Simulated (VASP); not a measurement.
A convergence study with VASP on Hf (hcp): one setting is varied, all else stays as given below, so the limit is that of these other settings.

```
Hf
1.0
    1.59500    -2.76262     0.00000
    1.59500     2.76262     0.00000
    0.00000     0.00000     5.05000
Hf
2
Cartesian
  1.59500   0.92088   1.26250
  1.59500  -0.92088   3.78750
```

Level of theory: LDA (Ceperley-Alder, Perdew-Zunger), VASP's LDA PAW potentials (set 64) (plane waves; VASP). The tightest run used: 550 eV cut-off, 23×23×12 Γ-centred mesh, tetrahedra with Blöchl corrections, potentials Hf_pv.

```csv
setting,E (eV/atom),pressure (GPa),irreducible k-points
3×3×2 mesh,-10.6376,-7.73,6
4×4×2 mesh,-10.6387,-7.43,8
5×5×3 mesh,-10.6728,-7.46,10
6×6×3 mesh,-10.6396,-6.86,14
7×7×4 mesh,-10.6594,-7.20,24
8×8×4 mesh,-10.6654,-7.26,30
9×9×5 mesh,-10.6616,-7.17,36
```

Q: These are the cheaper rows. Estimate the results at 23×23×12 mesh, and how far the last row shown lies from them.

A: 
```
quantity        tightest run  last row shown is off by
--------------  ------------  ------------------------
E (eV/atom)         -10.6626                    0.0010
pressure (GPa)         -7.12                     -0.05
```

The compound is Hf in the hcp structure. The cell was not relaxed at this level.
